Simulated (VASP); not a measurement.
**A VASP 6.6.1 single-point calculation on SnI2**

INCAR

```
ISIF = 2
NELM = 120
NSW = 0
ISMEAR = 0
GGA = CA
SIGMA = 0.01
LWAVE = .FALSE.
EDIFF = 1E-7
PREC = Accurate
ADDGRID = .TRUE.
LREAL = .FALSE.
NBANDS = 21
ENCUT = 520
IBRION = -1
LCHARG = .FALSE.
LASPH = .TRUE.
```

KPOINTS

```
KPOINTS created by Atomic Simulation Environment
0
Gamma
6 6 6
0 0 0
```

POSCAR

```
Sn I
 1.0000000000000000
    -0.0000000000000000    3.9144020073638610    3.9144020073638610
     3.9144020073638610   -0.0000000000000000    3.9144020073638610
     3.9144020073638610    3.9144020073638610   -0.0000000000000000
 Sn  I
   1   2
Cartesian
 -0.0000000000000000  0.0000000000000000  0.0000000000000000
  1.9572010036819305  1.9572010036819305  1.9572010036819305
  5.8716030110457913  5.8716030110457913  5.8716030110457913
```

The recommended LDA PAW datasets give the neutral cell 28 valence electrons.

Command

```
mpirun -np 1 vasp_std
```

How does this run end, and what does it give?

It converged. Results: gap between bands v and c on the k mesh 1.36 eV; least direct gap on the k mesh 1.58 eV; pressure -2.4 GPa. Band v is the last that the valence electrons fill when counted band by band, and c is the next.

OSZICAR

```
N       E                     dE             d eps       ncg     rms          rms(c)
DAV:   1     0.205896393144E+03    0.20590E+03   -0.12081E+04   672   0.132E+03
DAV:   2     0.156876100024E+02   -0.19021E+03   -0.18224E+03   714   0.332E+02
DAV:   3    -0.873757414539E+01   -0.24425E+02   -0.23822E+02   827   0.108E+02
DAV:   4    -0.976010626873E+01   -0.10225E+01   -0.10212E+01   796   0.234E+01
DAV:   5    -0.979952840737E+01   -0.39422E-01   -0.39420E-01   928   0.489E+00    0.385E+00
DAV:   6    -0.953751374875E+01    0.26201E+00   -0.53741E-01   772   0.413E+00    0.244E+00
DAV:   7    -0.951554590636E+01    0.21968E-01   -0.19628E-01   772   0.175E+00    0.106E+00
DAV:   8    -0.951440164389E+01    0.11443E-02   -0.31424E-02   782   0.125E+00    0.241E-01
DAV:   9    -0.951379692707E+01    0.60472E-03   -0.74546E-03   800   0.529E-01    0.733E-02
DAV:  10    -0.951368269145E+01    0.11424E-03   -0.62629E-04   797   0.157E-01    0.465E-02
DAV:  11    -0.951367602153E+01    0.66699E-05   -0.13632E-04   821   0.598E-02    0.172E-02
DAV:  12    -0.951367680622E+01   -0.78469E-06   -0.11493E-05   767   0.187E-02    0.138E-02
DAV:  13    -0.951367698512E+01   -0.17890E-06   -0.13535E-06   812   0.607E-03    0.745E-03
DAV:  14    -0.951367679029E+01    0.19483E-06   -0.60591E-07   777   0.671E-03    0.224E-03
DAV:  15    -0.951367678981E+01    0.48158E-09   -0.15786E-07   616   0.238E-03
   1 F= -.95136768E+01 E0= -.95136768E+01  d E =-.955998E-13
```

Standard output (part)

```
POSCAR found type information on POSCAR SnI
 POSCAR found :  2 types and       3 ions
 LDA part: xc-table for (Slater(with rela. corr.)+CA(PZ))
 , standard interpolation
 POSCAR, INCAR and KPOINTS ok, starting setup
 WAVECAR not read
 entering main loop
```

On sound settings LDA gives a gap of 1.36 eV on its mesh and a pressure of -2.4 GPa for the intended cell.

Time and hardware: the VASP run behind this (3 atoms in its input) took 63 s of wall time on one MPI rank of Intel Xeon Platinum 8488C. The host was shared, so the time is rough.
